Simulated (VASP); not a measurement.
```xyz
4
Lattice="2.0442 -3.5407 0.0000 2.0442 3.5407 0.0000 0.0000 0.0000 5.6040" Properties=species:S:1:pos:R:3 pbc="T T T"
Mn     0.0000     0.0000     2.8020
Mn     0.0000     0.0000     0.0000
Sb     2.0442     1.1802     1.4010
Sb     2.0442    -1.1802     4.2030
```
Starting moments (μB, in the order of the record's atoms Mn Mn Sb Sb): 3.2 3.2 -0.1 -0.1.

Level of theory: PBE GGA, VASP's PBE PAW potentials (set 64) (plane waves; VASP). Settings: 520 eV cut-off, Gaussian smearing of 0.050 eV, potentials Mn_pv Sb.

Unless said otherwise, spin-orbit coupling is left out, though it shifts the bands of the heavy elements here.

Q: Estimate the cell moment, band gap (along the path) with the smallest direct gap where there is one.

A: 
band gap (along the path): none (metal, semimetal or under 0.01 eV)
cell moment: 6.38 μB

The compound is MnSb in the NiAs type structure. It was relaxed first, which changed the volume by -5 %.
